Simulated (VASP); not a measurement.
# Ti2Si13Sn in VASP: a series of runs, part 2 of 2

VASP 6.6.1. The steps go on from the part before.

### 3 Single point, PBE

The input, INCAR:

```
PREC     = Accurate       # precision mode
ENCUT    = 520            # plane-wave cutoff, eV
EDIFF    = 1E-7           # SCF threshold, eV
ISMEAR   = -1             # smearing method
SIGMA    = 0.05           # smearing width, eV
LREAL    = Auto         
LASPH    = T              # aspherical terms in the spheres
NELM     = 60             # most SCF steps
ALGO     = Normal         # electronic algorithm
ISIF     = 2              # what is computed and relaxed
LWAVE    = F              # write WAVECAR
LCHARG   = F              # write CHGCAR
GGA      = PE             # functional
ISYM     = 0            
NBANDS   = 59             # bands
```

The input, KPOINTS:

```
Automatic mesh
0
Gamma
  1 1 1
  0.25 0.25 0.25
```

The input, POSCAR:

```
Ti2Si13Sn
1.0
    6.7816700000     -0.0349430000      0.1121080000
   -0.0349430000      6.4658950000      0.1319420000
    0.1121080000      0.1319420000      6.4600740000
Si Ti Sn
13 2 1
Direct
    0.8725793140      0.7089413820      0.1233951398
    0.0450696904      0.1555646999      0.0889243389
    0.1156345728      0.4869895084      0.9272073462
    0.6794277040      0.2309401769      0.1357286325
    0.3922773889      0.8535616107      0.5059692722
    0.3662814204      0.6808961653      0.0900991414
    0.3760588695      0.3666205960      0.3518541951
    0.8819471541      0.5967436983      0.6910520083
    0.6357050838      0.5922841412      0.4351258546
    0.1299487980      0.6281517791      0.3666789418
    0.4152972424      0.2019898433      0.6918086252
    0.3752073755      0.0353889248      0.1554304124
    0.5772856981      0.4739897618      0.8742330967
    0.1342662116      0.9121293880      0.7972883140
    0.6457775627      0.9107153410      0.8474756737
    0.8700229308      0.0943219569      0.4908167370
```

Potentials or basis: VASP PAW PBE potentials, release 64 (Si, Ti_sv, Sn_d).

On the command line:

```console
cat potpaw_PBE.64/Si/POTCAR potpaw_PBE.64/Ti_sv/POTCAR potpaw_PBE.64/Sn_d/POTCAR > POTCAR
mpirun -np 1 vasp_std > vasp.out
```

OUTCAR:

```text
PREC = Accurate
   ENCUT = 520
   EDIFF = 1E-7
   ISMEAR = -1
   LREAL = Auto
   LASPH = T
   NELM = 60
   ISIF = 2
   GGA = PE
   ISYM = 0

 ion  position               nearest neighbor table
   1  0.873  0.709  0.123-  10 2.43   3 2.54   9 2.62  15 2.70   8 2.91  14 2.97  13 3.04   2 3.10

   2  0.045  0.156  0.089-   3 2.38  12 2.42   4 2.54  14 2.57  16 2.83   1 3.10
   3  0.116  0.487  0.927-   8 2.33   2 2.38   6 2.40   1 2.54  14 2.84  10 3.02  13 3.14
   4  0.679  0.231  0.136-  13 2.39  12 2.41   2 2.54   7 2.63  16 2.79  15 2.85   9 3.10
   5  0.392  0.854  0.506-   9 2.42  10 2.50  12 2.52  14 2.57  11 2.60  15 2.88   6 2.96
   6  0.366  0.681  0.090-  12 2.35  10 2.37   3 2.40  13 2.42   7 2.59  15 2.80  14 2.88   5 2.96
                             9 2.97
   7  0.376  0.367  0.352-   9 2.37  10 2.39  11 2.43  12 2.53   6 2.59   4 2.63
   8  0.882  0.597  0.691-   3 2.33   9 2.39  13 2.45  10 2.64  14 2.77  15 2.80   1 2.91  16 3.42

   9  0.636  0.592  0.435-   7 2.37   8 2.39   5 2.42   1 2.62  13 2.92   6 2.97   4 3.10
  10  0.130  0.628  0.367-   6 2.37   7 2.39   1 2.43   5 2.50   8 2.64   3 3.02
  11  0.415  0.202  0.692-   7 2.43  13 2.43   5 2.60  15 2.65  14 2.71  12 3.14  16 3.40
  12  0.375  0.035  0.155-   6 2.35   4 2.41   2 2.42   5 2.52   7 2.53  15 2.81  14 3.01  11 3.14

  13  0.577  0.474  0.874-   4 2.39   6 2.42  11 2.43   8 2.45  15 2.86   9 2.92   1 3.04   3 3.14

  14  0.134  0.912  0.797-   2 2.57   5 2.57  11 2.71   8 2.77   3 2.84   6 2.88  16 2.94   1 2.97
                            12 3.01
  15  0.646  0.911  0.847-  11 2.65   1 2.70   6 2.80   8 2.80  12 2.81   4 2.85  13 2.86   5 2.88
                            16 2.92
  16  0.870  0.094  0.491-   4 2.79   2 2.83  15 2.92  14 2.94  11 3.40   8 3.42

IMPORTANT INFORMATION: All symmetrisations will be switched off!
NOSYMM: (Re-)initialisation of all symmetry stuff for point group C_1.

----------------------------------------------------------------------------------------

                                     Primitive cell

  volume of cell :     283.0632

  direct lattice vectors                    reciprocal lattice vectors
     6.781670000 -0.034943000  0.112108000     0.147503286  0.000849726 -0.002577124
    -0.034943000  6.465895000  0.131942000     0.000849726  0.154727010 -0.003174925
     0.112108000  0.131942000  6.460074000    -0.002577124 -0.003174925  0.154906557

  length of vectors
     6.782686577  6.467335453  6.462393750     0.147528244  0.154761913  0.154960521

  position of ions in fractional coordinates (direct lattice)
     0.872579314  0.708941382  0.123395140
     0.045069690  0.155564700  0.088924339
     0.115634573  0.486989508  0.927207346
     0.679427704  0.230940177  0.135728632
     0.392277389  0.853561611  0.505969272
     0.366281420  0.680896165  0.090099141
[... 8 lines left out ...]
     0.645777563  0.910715341  0.847475674
     0.870022931  0.094321957  0.490816737

  ion indices of the primitive-cell ions
   primitive index   ion index
                 1           1
                 2           2
                 3           3
                 4           4
                 5           5
                 6           6
[... 8 lines left out ...]
                15          15
                16          16

----------------------------------------------------------------------------------------

 KPOINTS: Automatic mesh

Automatic generation of k-mesh.
 Grid dimensions read from file:
 generate k-points for:    1    1    1

 Generating k-lattice:

  Cartesian coordinates                     Fractional coordinates (reciprocal lattice)
     0.147503286  0.000849726 -0.002577124     1.000000000  0.000000000 -0.000000000
     0.000849726  0.154727010 -0.003174925     0.000000000  1.000000000  0.000000000
    -0.002577124 -0.003174925  0.154906557     0.000000000 -0.000000000  1.000000000

  Length of vectors
     0.147528244  0.154761913  0.154960521

  Shift w.r.t. Gamma in fractional coordinates (k-lattice)
     0.250000000  0.250000000  0.250000000

 Subroutine IBZKPT returns following result:
 ===========================================

 Found      1 irreducible k-points:

 Following reciprocal coordinates:
            Coordinates               Weight
  0.250000  0.250000  0.250000      2.000000
   k-points           NKPTS =      1   k-points in BZ     NKDIM =      1   number of bands    NBANDS=     59
   number of dos      NEDOS =    301   number of ions     NIONS =     16
   total plane-waves  NPLWV = 115200
   dimension x,y,z NGX =    50 NGY =   48 NGZ =   48
   dimension x,y,z NGXF=   100 NGYF=   96 NGZF=   96
   ions per type =              13   2   1
   NGX,Y,Z   is equivalent  to a cutoff of  12.26, 12.34, 12.35 a.u.
   NGXF,Y,Z  is equivalent  to a cutoff of  24.51, 24.68, 24.70 a.u.
 SYSTEM =  unknown system
   PREC   = accura    normal or accurate (medium, high low for compatibility)
   ISTART =      0    job   : 0-new  1-cont  2-samecut
   ICHARG =      2    charge: 1-file 2-atom 10-const
   ISPIN  =      1    spin polarized calculation?
   LNONCOLLINEAR =      F non collinear calculations
   LSORBIT =      F    spin-orbit coupling
   LASPH  =      T    aspherical Exc in radial PAW
   ENCUT  =  520.0 eV  38.22 Ry    6.18 a.u.  12.61 12.02 12.02*2*pi/ulx,y,z
   NELM   =     60;   NELMIN=  2; NELMDL= -5     # of ELM steps
   EDIFF  = 0.1E-06   stopping-criterion for ELM
   LREAL  =      T    real-space projection
   EDIFFG = 0.1E-05   stopping-criterion for IOM
   NSW    =      0    number of steps for IOM
   IBRION =     -1    ionic relax: 0-MD 1-quasi-New 2-CG
   NFREE  =      0    steps in history (QN), initial steepest desc. (CG)
   ISIF   =      2    stress and relaxation
   ISYM   =      0    0-nonsym 1-usesym 2-fastsym
   POTIM  = 0.5000    time-step for ionic-motion
   TEBEG  =    0.0;   TEEND  =   0.0 temperature during run
   PSTRESS=    0.0 pullay stress
   NELECT =      90.0000    total number of electrons
   NUPDOWN=      -1.0000    fix difference up-down
   EMIN   =  10.00;   EMAX   =-10.00  energy-range for DOS
   EFERMI =   0.00;   METHOD = LEGACY
   ISMEAR =    -1;   SIGMA  =   0.05  broadening in eV -4-tet -1-fermi 0-gaus
   EFERMI_NEDOS =   21; number of points for ismear=-14 and -15
   IALGO  =     38    algorithm
   IMIX   =      4    mixing-type and parameters
     AMIX     =   0.40;   BMIX     =  1.00
     AMIX_MAG =   1.60;   BMIX_MAG =  1.00
  volume/ion in A,a.u.               =      17.69       119.39
  Fermi-wavevector in a.u.,A,eV,Ry     =   1.117364  2.111511 16.986894  1.248501
  Thomas-Fermi vector in A             =   2.253986
   LORBIT       =      0    0 simple, 1 ext, 2 COOP (PROOUT), +10 PAW based schemes
   GGA     = PE    functional components
   LHFCALC =     F    Hartree Fock is set to
   AEXX    =    0.0000 exact exchange contribution
   IVDW    =     0    specifies the selected vdW correction
   LEPSILON=     F    determine dielectric tensor
   LRPA    =     F    only Hartree local field effects (RPA)
 non-spin polarized calculation
  energy-cutoff  :      520.00
  volume of cell :      283.06
 maximum number of plane-waves:      7631
 NGX is ok and might be reduce to    50
   NGX = 25   NGY = 25   NGZ = 23

 number of electron      90.0000004 magnetization

 Free energy of the ion-electron system (eV)
  ---------------------------------------------------
  ext. energy  EPLUGINS =         0.00000000
  ---------------------------------------------------
  free energy    TOTEN  =       -87.69594075 eV

  energy without entropy =      -87.69389475  energy(sigma->0) =      -87.69491775

 E-fermi :   7.8440     XC(G=0): -10.4771

 val. band max:        7.5119656384   @ k =   0.2500   0.2500   0.2500
 cond. band min:       8.1809721425   @ k =   0.2500   0.2500   0.2500
 fundamental gap:      0.6690065041
 Fermi energy:         7.8440063808

 k-point     1 :       0.2500    0.2500    0.2500
  band No.  band energies     occupation
      1     -49.5182      2.00000
      2     -49.3854      2.00000
      3     -25.8970      2.00000
      4     -25.7687      2.00000
      5     -25.7147      2.00000
      6     -25.6908      2.00000
[... 49 lines left out ...]
     56       9.9865      0.00000
     57      10.1535      0.00000
 [bands above 57 left out]

------------------------ aborting loop because EDIFF is reached ----------------------------------------

  FORCE on cell =-STRESS in cart. coord.  units (eV):
  Direction    XX          YY          ZZ          XY          YZ          ZX
  --------------------------------------------------------------------------------------
  -------------------------------------------------------------------------------------
  Total       -3.0914849     -4.5898863     -0.6109388      2.9981796      0.5112664      7.6145252
  in kB      -17.4982377    -25.9793994     -3.4579991     16.9701166      2.8938395     43.0992788
  external PRESSURE =     -15.6452121 kB  Pullay stress =       0.0000000 kB

 VOLUME and BASIS-vectors are now :
 -----------------------------------------------------------------------------
  energy-cutoff  :      520.00
  volume of cell :      283.06
      direct lattice vectors                 reciprocal lattice vectors
     6.781670000 -0.034943000  0.112108000     0.147503286  0.000849726 -0.002577124
    -0.034943000  6.465895000  0.131942000     0.000849726  0.154727010 -0.003174925
     0.112108000  0.131942000  6.460074000    -0.002577124 -0.003174925  0.154906557

 POSITION                                       TOTAL-FORCE (eV/Angst)
 -----------------------------------------------------------------------------------
      5.90661      4.56973      0.98850        -0.649908     -0.082512      0.215720
      0.31018      1.01602      0.60004        -0.171498      0.243823      0.062888
      0.87113      3.26712      6.06705         0.454188      0.006825      0.275257
      4.61480      1.48740      0.98346         0.112167     -0.182480      0.207964
      2.68719      5.57209      3.42520         0.104608     -0.377932     -0.233840
      2.47031      4.40169      0.71295         0.547228     -0.260239     -0.976857
[... 8 lines left out ...]
      4.44264      5.97784      5.66731        -0.696984     -0.625192      0.455847
      5.95194      0.64423      3.28069        -0.127767     -0.123187     -0.155689
 -----------------------------------------------------------------------------------
    total drift:                               -0.016738     -0.006577      0.002859

  FREE ENERGIE OF THE ION-ELECTRON SYSTEM (eV)
  ---------------------------------------------------
  free  energy   TOTEN  =       -87.6959407468 eV

  energy  without entropy=      -87.6938947499  energy(sigma->0) =      -87.69491775
```

Run time: 79 s. Hardware: 1 thread of Intel Xeon 8259CL, shared host; peak memory 0.32 GiB.

What came out:

| Property | Result |
| --- | --- |
| Free energy | -87.6959 eV |
| Pressure | -1.6 GPa |
| Largest force | 1.150 eV/Å |

Forces on the atoms (eV/Å):
```
Si  -0.650 -0.083  0.216
Si  -0.171  0.244  0.063
Si   0.454  0.007  0.275
Si   0.112 -0.182  0.208
Si   0.105 -0.378 -0.234
Si   0.547 -0.260 -0.977
Si   0.307 -0.280 -0.088
Si  -0.178  0.277 -0.098
Si  -0.037  0.627 -0.633
Si  -0.156  0.083  0.792
Si  -0.017  0.258  0.393
Si   0.542  0.246  0.156
Si  -0.014  0.435 -0.492
Ti  -0.018 -0.245  0.118
Ti  -0.697 -0.625  0.456
Sn  -0.128 -0.123 -0.156
```

Stress tensor (GPa, compression positive):
```
-1.75  1.70  4.31
 1.70 -2.60  0.29
 4.31  0.29 -0.35
```

Levels at points of the mesh, in eV from the Fermi level:
| k point | band 42 | band 43 | band 44 | band 45 | band 46 | band 47 | band 48 | band 49 |
| --- | --- | --- | --- | --- | --- | --- | --- | --- |
| (0.25, 0.25, 0.25) | -1.05 | -0.80 | -0.62 | -0.33 | 0.34 | 0.45 | 0.60 | 0.75 |

Caveat: the k points lie up to 0.97 Å⁻¹ apart; the atoms stand as in a frame of molecular dynamics; spin-orbit coupling is left out, which moves the levels of the heavy elements.
